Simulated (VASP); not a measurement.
VASP runs on Tm (hcp, P6₃/mmc before its atoms were displaced) share one base input (PBE GGA, plane waves, VASP's PBE PAW potentials (set 64)) and change the settings named in each case.

POSCAR:
```
Tm
3.564320
  1.0000000000   0.0000000000   0.0000000000
 -0.5000000000   0.8660254971   0.0000000000
  0.0000000000   0.0000000000   1.5401451048
Tm
2
direct
  0.3321780000   0.6644700000   0.2462770000
  0.6678220000   0.3355300000   0.7537230000
```

### INCAR
```
SYSTEM = Tm
PREC = Accurate
ENCUT = 300
EDIFF = 1E-6
NELM = 100
ALGO = Normal
LREAL = .FALSE.
LASPH = .TRUE.
ISMEAR = -1
SIGMA = 0.1
GGA = PE
LMAXMIX = 6
LWAVE = .FALSE.
LCHARG = .FALSE.
ISIF = 2
ISPIN = 2
LORBIT = 11
```

**KPOINTS**
```
Automatic mesh
0
gamma
6 6 3
```

POTCAR, in this order: Tm (PBE.64 set). Program: vasp_std. The INCAR's line for the spin-polarised start is left out here.

```
change                                                                                                                         E(σ→0) (eV/atom)  pressure (GPa)  largest force (eV/Å)  −TS (eV)
-----------------------------------------------------------------------------------------------------------------------------  ----------------  --------------  --------------------  --------
base run                                                                                                                                -3.9397            0.62                 0.175   -0.4644
GGA = PS                                                                                                                                      ?               ?                     ?         ?
GGA_COMPAT = .FALSE., ISPIN removed, LNONCOLLINEAR = .TRUE., LSORBIT = .TRUE., another spin-polarised start, program vasp_ncl           -5.1205            0.26                 0.181   -0.4845
KPOINTS 5×5×3 Γ-centred mesh                                                                                                                  ?               ?                     ?         ?
```

**Question.** Fill in the missing entries.

**Answer.** 
- KPOINTS 5×5×3 Γ-centred mesh, E(σ→0) (eV/atom): -3.9525
- KPOINTS 5×5×3 Γ-centred mesh, pressure (GPa): 0.89
- KPOINTS 5×5×3 Γ-centred mesh, largest force (eV/Å): 0.181
- KPOINTS 5×5×3 Γ-centred mesh, −TS (eV): -0.4502
- GGA = PS, E(σ→0) (eV/atom): -4.2952
- GGA = PS, pressure (GPa): -1.87
- GGA = PS, largest force (eV/Å): 0.160
- GGA = PS, −TS (eV): -0.5699

Energies of different potentials or functionals have different zeros.  All runs start ferromagnetic, with 2 μB on each atom. The 4f electrons are in the valence without a Hubbard U, so partly filled 4f bands lie at the Fermi level and make −TS large; plain PBE and PBEsol describe such localised 4f shells poorly. The pressures include the Pulay stress of the 300 eV cutoff, which was not converged here. Nor is the k-mesh converged: going from 6×6×3 to 5×5×3 shifts the pressure, the largest force and −TS about as much as spin–orbit coupling does, so those small differences say little about the physics.

The structure comes from a computed database's Tm entry; how it stands against other phases isn't given here. The cell was not relaxed at this level, its atoms were moved at random. The spin order is the one that the start imposed; others were not tried in this run.
